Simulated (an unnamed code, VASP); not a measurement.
# Cross-check of PtSe2 between VASP and the unnamed code

Wanted: the spread between two codes on one cell, functional and k mesh. Of the first pair: The structure shown is the start of the unnamed-code relaxation below; VASP solves that cell, so the two are compared at the walk's first step.

Program: the unnamed code. Level of theory: plane waves, with VASP 6.6.1 beside it; r2SCAN with D3(BJ). Results are calculated unless marked as measured.

## 1. Set-up

The structure is trigonal, space group P-3m1 (No. 164). The conventional cell has a = 3.860 Å, b = 3.860 Å, c = 5.080 Å, α = 90.00°, β = 90.00°, γ = 120.00°. Nearest to Se lie 3 Pt at 2.58 Å. Nearest to Pt lie 6 Se at 2.58 Å. Farther neighbours and most contacts between anions are not listed.

## 2. The unnamed code: relaxation, r2SCAN with D3(BJ)

The unnamed code runs on its default PAW (the set named soft_2) files.

The two programs are compared at the cell with which this relaxation starts, whose forces are those of its first step.

Input file input.yaml:

```yaml
crystal:
  lattice:
    - [3.86, 0.0, 0.0]
    - [-1.93, 3.3428580586, 0.0]
    - [0.0, 0.0, 5.08]
  atoms:
    - { symbol: Se, position: [0.3333333333, 0.6666666667, 0.0] }
    - { symbol: Pt, position: [0.0, 0.0, 0.2559055118] }
    - { symbol: Se, position: [0.6666666667, 0.3333333333, 0.5118110236] }
kpoints:
  mp_grid: { grid: [8, 8, 6] }
scf:
  occupations: { method: fixed }
  max_iter: 120
hamiltonian:
  xc: r2scan
  dispersion: d3bj
output: {}
relax:
  f_tol: 0.01
  max_steps: 40
  cell: { fix: [a, b, angles] }
```

Started as:

```sh
> dft run input.yaml --threads 4 --pin off --max-ram 10240MiB --backend cpu --events-out ev --progress --plain --runs-dir out
```

Numbers of over 12 decimals in the logs are rounded to 6 here.

Output:

```text
Warning: the engine holds no damping parameters fitted to this dispersion correction and functional, so the run takes those fitted to r2scan beside the three-body term, which d3bj leaves out (hamiltonian.dispersion, under Limitations)
Engine: dft, x86_64-unknown-linux-gnu
Pseudopotentials: kind: paw
Pseudopotential: Se, paw, valence charge 16, recommended cutoff 500 eV (meta_gga), Se.paw
Pseudopotential: Pt, paw, valence charge 18, recommended cutoff 500 eV (meta_gga), Pt.paw
Functional definition: r2SCAN
  parameter k0 = 0.174
  parameter k1 = 0.065
  parameter a1 = 4.9479
  exchange = r2scan_x(k0 = k0, k1 = k1, a1 = a1)
  correlation = r2scan_c
Crystal: 3 atoms, lattice volume = 65.549 Å³
Basis set: ecut = 500 eV, 1645 PW (Γ), exchange–correlation on 120×120×160 points (64 copies of the dense FFT grid, shifted against one another)
Bands: 30, of which v1, the nominal top of the filled ones, is band 25 counted from 1 (24 counted from 0)
Symmetry: 12 space group operations
Space group: P-3m1 (ITA 164), of the structure as read, at distance tolerance 4.0e-5 Å
k-points: 50 of 384
Non-local potential: Se, projectors of the file, l = 0: 2, l = 1: 2, l = 2: 3, l = 3: 1
Non-local potential: Pt, projectors of the file, l = 0: 3, l = 1: 2, l = 2: 2, l = 3: 1
PAW form: soft (Blöchl's): semilocal exchange-correlation on the pseudo side does not see the compensation charge
PAW frozen core: Se, regenerated for the run's functional (the file was generated under x = pbe(κ = 0.804, μ = 0.219515), c = pbe(β = 0.066725))
PAW frozen core: Pt, regenerated for the run's functional (the file was generated under x = pbe(κ = 0.804, μ = 0.219515), c = pbe(β = 0.066725))
PAW one-centre angular grid: Se, 590 points (default); XC on 160 Gauss nodes
PAW one-centre angular grid: Pt, 590 points (default); XC on 160 Gauss nodes
Initial density: superposition of atomic densities (neutral atoms: chi_scale 0, normalization atom), corrected by the library's trained network
Initial wavefunctions: pseudopotential atomic-orbital guess
Functional: x = r2scan, c = r2scan; τ floored in thin density (d = 2e-4 eV/Å³)
SCF iter   1: F=—  HF=-23494.863524 eV  |F-HF|=—  |Δ(HF+E_count)|=         —  Δρ=6.32e-3  dr2=1.06e-2  dr2_τ=5.06e-2  ethr=1.77e-3  ⟨swp⟩=4.0  Hψ=4933  notcnv=0  defer=138
preconditioner: auto → Resta (q_TF=auto, 2.608 Å⁻¹)  ε∞=5.4  [insulator: Δε(μ)=0.022 eV  Ē_g=10.227 eV  n_scr=22 (ndim 8)  ℏωp=21.5 eV  f_vac=0.043  ε∞_Penn≈5.4]
SCF iter   2: F=—  HF=-23494.891525 eV  |F-HF|=—  |Δ(HF+E_count)|=   2.80e-2  Δρ=3.91e-3  dr2=4.37e-3  dr2_τ=3.30e-4  ethr=2.13e-5  ⟨swp⟩=2.0  Hψ=3090  notcnv=0  defer=150
SCF iter   3: F=—  HF=-23494.892436 eV  |F-HF|=—  |Δ(HF+E_count)|=   9.12e-4  Δρ=9.71e-4  dr2=4.68e-4  dr2_τ=3.35e-5  ethr=8.73e-6  ⟨swp⟩=2.2  Hψ=1791  notcnv=0  defer=150
SCF iter   4: F=—  HF=-23494.892530 eV  |F-HF|=—  |Δ(HF+E_count)|=   9.40e-5  Δρ=2.44e-4  dr2=4.08e-5  dr2_τ=7.19e-6  ethr=9.37e-7  ⟨swp⟩=2.0  Hψ=2100  notcnv=0  defer=150
SCF iter   5: F=—  HF=-23494.892546 eV  |F-HF|=—  |Δ(HF+E_count)|=   1.59e-5  Δρ=1.50e-4  dr2=1.86e-5  dr2_τ=2.38e-6  ethr=8.16e-8  ⟨swp⟩=2.0  Hψ=1992  notcnv=0  defer=50
SCF iter   6: F=—  HF=-23494.892545 eV  |F-HF|=—  |Δ(HF+E_count)|=   1.46e-6  Δρ=3.46e-5  dr2=8.19e-7  dr2_τ=5.32e-8  ethr=3.72e-8  ⟨swp⟩=2.9  Hψ=2522  notcnv=0  defer=50
SCF iter   7: F=-23494.892545 eV  HF=-23494.892545 eV  |F-HF|=1.05e-8  |Δ(HF+E_count)|=   2.21e-7  Δρ=1.03e-5  dr2=6.26e-8  dr2_τ=6.80e-9  ethr=2.00e-10  ⟨swp⟩=3.0  Hψ=6092  notcnv=0
SCF 1 converged in 7 iterations: F = -23494.892545 eV  dr2 = 6.26e-8
  greatest PAW one-centre occupation: 1.000 electrons in one spin orbital (limit 2), on the Pt atom at site 1 (counted from 0), in its partial waves of l = 0
relax step   1: F+E_penalty+E_count = -23494.89254484 eV  Δ(F+E_penalty+E_count) = +0.000e0 eV  max|allowed force component| = 7.068e-1 eV/Å  Δτ_max = 0.0000 Å  P = -7.954 GPa  Ω = 65.549 Å³  fix = [a, b, alpha, beta, gamma]  reactions: a -9.441, b -9.441 GPa  (7 SCF iters, dr2 threshold 1.00e-7 eV, accepted)
[...]
relax step   4: F+E_penalty+E_count = -23494.94817657 eV  Δ(F+E_penalty+E_count) = -2.650e-3 eV  max|allowed force component| = 9.150e-3 eV/Å  Δτ_max = 0.0097 Å  P = -4.137 GPa  Ω = 63.411 Å³  energy of the carried Pulay correction = +2.871e-4 eV  fix = [a, b, alpha, beta, gamma]  reactions: a -6.165, b -6.165 GPa  (6 SCF iters, dr2 threshold 3.00e-7 eV, accepted)
[...]
relax step   5: F+E_penalty+E_count = -23494.94830417 eV  Δ(F+E_penalty+E_count) = -1.276e-4 eV  max|allowed force component| = 2.096e-3 eV/Å  Δτ_max = 0.0047 Å  P = -4.055 GPa  Ω = 63.165 Å³  energy of the carried Pulay correction = +3.207e-4 eV  fix = [a, b, alpha, beta, gamma]  reactions: a -6.096, b -6.096 GPa  (6 SCF iters, dr2 threshold 1.60e-8 eV, accepted)
[...]
relax step   6: F+E_penalty+E_count = -23494.94804876 eV  Δ(F+E_penalty+E_count) = +2.554e-4 eV  max|allowed force component| = 2.083e-3 eV/Å  Δτ_max = 0.0000 Å  P = -4.057 GPa  Ω = 63.165 Å³  fix = [a, b, alpha, beta, gamma]  reactions: a -6.095, b -6.095 GPa  stress off target by 1.83e-2 GPa on what of the cell is left free  SCF on the basis re-selected at this cell (its energy is not comparable with the rows above)  (5 SCF iters)
basis re-selected at this cell: Δ(F+E_penalty+E_count) = +2.554e-4 eV, ΔP = -0.002 GPa vs the last step (what re-selecting the basis moved, of the pressure what is left beyond the Pulay correction that the steps carried, after the strain that the cell walked since its last selection, with what the two solves' SCF thresholds leave and, on support functions, any second-order correction that the steps lacked; it is no measure of the basis error at this ecutwfc). The dense FFT grid was sized anew with the basis: this SCF ran on 30×30×36 points, the steps before it on 30×30×40, so part of this shift can come from that change (see relax.cell in the input reference). [rest of the remark cut]
SCF converged after 5 iterations
Free energy (F): -23494.948049 eV
Harris-Foulkes:  -23494.948049 eV  (|F-HF|=7.28e-12)
Internal energy: -23494.948049 eV  (E = F + TS)
E sigma→0 (E₀):  -23494.948049 eV
Fermi energy:    12.855579 eV
--- Per-component energies (eV) ---
  E_band       = -1036.740333
  E_kinetic    = 872.127005
  E_local      = -6809.070982  (includes V_loc(G=0)·N_el)
  E_nonlocal   = -987.329008
  E_hartree    = 3145.327817
  E_xc         = -445.871915
  E_vxc        = -548.113293  (∫ρ·V_xc dr)
  E_paw        = -13331.333957  (= ΣΔE_a)
  E_vpaw       = 113.010034  (= ΣTr[D̂ρ^β])
  E_aug_tail   = -0.000265  (compensation charges beyond the density's cutoff)
  E_vtau       = 31.980542  (kinetic-family band-sum trace: ∫τ·v_τ [+ j·A + Jᵃ·Aᵃ] dr)
  E_ewald      = -5934.388871
  E_disp       = -0.646837  (pairwise vdW)
  E_core_change = -3.761035  (= ΣΔE_core)
  E_smearing   = -0.000000  (= −TS)
  E_closure    = 0.000000  (closes the sum)
  Σ components = -23494.948049   (vs F -23494.948049, Δ=0.00e0)
--- Forces (eV/Å), atoms counted from 1 ---
  atom   1  Se     0.00000000     0.00000000    -0.00208334
  atom   2  Pt    -0.00000000     0.00000000     0.00000000
  atom   3  Se     0.00000000    -0.00000000     0.00208334
  max |Σ_I F_I| component: 2.10e-30 eV/Å
--- Stress (GPa, compression-positive) ---
       -6.095283       0.000000       0.000000
        0.000000      -6.095283      -0.000000
        0.000000      -0.000000       0.018271
  P = ⅓ Tr σ = -4.0574 GPa (-40.574 kbar)
--- Band table (eV; the first three rows and the last of 50) ---
  k-point 0: bands = [... 21 lower, 9.8647, 11.0733, 11.0733, 12.8556, 13.5965, 13.5965, 16.1746, 16.5513, ... 1 higher]
  k-point 1: bands = [... 21 lower, 9.8527, 10.9292, 10.9292, 12.1972, 13.8321, 13.8321, 16.4590, 17.1459, ... 1 higher]
  k-point 2: bands = [... 21 lower, 9.7648, 10.6771, 10.6771, 11.0763, 14.2996, 14.2996, 17.1688, 18.1290, ... 1 higher]
  k-point 49: bands = [... 21 lower, 8.5404, 8.7075, 9.7647, 9.7952, 14.2757, 14.3996, 18.4789, 19.5202, ... 1 higher]
--- Relaxed structure (5 steps of the walk, 4 accepted, 1 SCFs on fresh bases) ---
  F+E_penalty+E_count = -23494.94804876 eV   max|allowed force component| = 2.083e-3 eV/Å   (the final SCF, on the basis selected at the relaxed cell)
  cell:  # Å, volume = 63.1652 Å³
    - [3.860000, 0, 0]
    - [-1.930000, 3.342858, 0]
    - [0, 0, 4.895222]
  atoms:
    - { symbol: Se, position: [0.333333, 0.666667, 0.00506056] }
    - { symbol: Pt, position: [0, 0, 0.2559055118] }
    - { symbol: Se, position: [0.666667, 0.333333, 0.506750] }
```

Wall time 12 s (4 threads of Intel Xeon Platinum 8488C (Sapphire Rapids), shared host); peak memory 0.68 GiB.

## 3. VASP: single point, r2SCAN with D3(BJ), start cell, pair 1

The same cell, functional and mesh now go to VASP, with its own data sets.

Lines of VASP's logs that name or quote its potential files are left out.

Input file INCAR:

```
SYSTEM = PtSe2
PREC = Accurate
ENCUT = 440
EDIFF = 1E-06
NELM = 120
ISMEAR = 0
SIGMA = 0.01
LREAL = .FALSE.
ALGO = Normal
METAGGA = R2SCAN
IVDW = 12
VDW_S6 = 1
VDW_S8 = 0.78981345
VDW_A1 = 0.49484001
VDW_A2 = 5.73083694
LASPH = .TRUE.
NBANDS = 17
LORBIT = 11
LWAVE = .FALSE.
LCHARG = .FALSE.
ISIF = 2
GGA_COMPAT = .FALSE.
LMIXTAU = .TRUE.
KPAR = 2
```

Input file POSCAR:

```
PtSe2
1.0
    3.8600000000      0.0000000000      0.0000000000
   -1.9300000000      3.3428580000      0.0000000000
    0.0000000000      0.0000000000      5.0800000000
Se Pt
2 1
Direct
    0.3333333333      0.6666666667      0.0000000000
    0.6666666667      0.3333333333      0.5118110236
    0.0000000000      0.0000000000      0.2559055118
```

Input file KPOINTS:

```
Automatic mesh
0
Gamma
8 8 6
0 0 0
```

The projector-augmented-wave data sets are Se and Pt (PBE family, release 64).

Started as:

```sh
> mpirun -np 2 vasp_std
```

Output:

```text
[banner, memory and clock lines left out]
running    2 mpi-ranks, on    1 nodes
 distrk:  each k-point on    1 cores,    2 groups
 distr:  one band on    1 cores,    1 groups

 POSCAR found type information on POSCAR SePt
 POSCAR found :  2 types and       3 ions
|                                                                             |
|               ----> ADVICE to this user running VASP <----                  |
|                                                                             |
|     You enforced a specific xc type in the INCAR file but a different       |
|     [... a line on the potential file left out ...]
|     I HOPE YOU KNOW WHAT YOU ARE DOING!                                     |
|                                                                             |

 LDA part: xc-table for (None), standard interpolation
 POSCAR, INCAR and KPOINTS ok, starting setup
 FFT: planning ... GRIDC
 FFT: planning ... GRID_SOFT
 FFT: planning ... GRID
 WAVECAR not read
 entering main loop
       N       E                     dE             d eps       ncg     rms          rms(c)
DAV:   1     0.259794088107E+02    0.25979E+02   -0.93849E+03  1700   0.102E+03
DAV:   2    -0.834031610803E+02   -0.10938E+03   -0.10691E+03  2145   0.204E+02
DAV:   3    -0.875886942671E+02   -0.41855E+01   -0.41614E+01  2048   0.414E+01
DAV:   4    -0.876169646672E+02   -0.28270E-01   -0.28261E-01  2149   0.372E+00
DAV:   5    -0.876172986240E+02   -0.33396E-03   -0.33395E-03  2155   0.381E-01    0.111E+01
DAV:   6    -0.824932263088E+02    0.51241E+01   -0.86036E+00  1767   0.271E+01    0.922E+00
DAV:   7    -0.811247289860E+02    0.13685E+01   -0.15597E+00  1706   0.124E+01    0.402E+00
DAV:   8    -0.812743003408E+02   -0.14957E+00   -0.43252E-01  1761   0.436E+00    0.117E+00
DAV:   9    -0.813520993210E+02   -0.77799E-01   -0.86111E-02  1768   0.263E+00    0.290E-01
DAV:  10    -0.813542422947E+02   -0.21430E-02   -0.13570E-02  2020   0.894E-01    0.148E-01
DAV:  11    -0.813570661184E+02   -0.28238E-02   -0.24607E-03  1957   0.375E-01    0.751E-02
DAV:  12    -0.813568319032E+02    0.23422E-03   -0.83040E-04  1758   0.269E-01    0.542E-02
DAV:  13    -0.813572878729E+02   -0.45597E-03   -0.26936E-04  1778   0.175E-01    0.150E-02
DAV:  14    -0.813573239146E+02   -0.36042E-04   -0.45045E-05  1938   0.503E-02    0.512E-03
DAV:  15    -0.813573331121E+02   -0.91975E-05   -0.54089E-06  1770   0.257E-02    0.169E-03
DAV:  16    -0.813573331097E+02    0.23788E-08   -0.89109E-07  1426   0.809E-03
   1 F= -.81979577E+02 E0= -.81979500E+02  d E =-.154073E-03
```

[end of part 1 of 2]

[Lines on the potential files, build, host, timing and source positions are cut from VASP's logs without a mark.]

[Logs are printed without paths, hosts, clocks, repeated set-up lines and the standing remarks that a program may print on its own settings, such as how far it seeks lower states.]

[Hosts, paths, dates, database ids (printed as entryN), source tags and the programs' standing remarks are cut or masked in the printed files.]

[VASP runs that did not converge can be left out without a line of their own.]
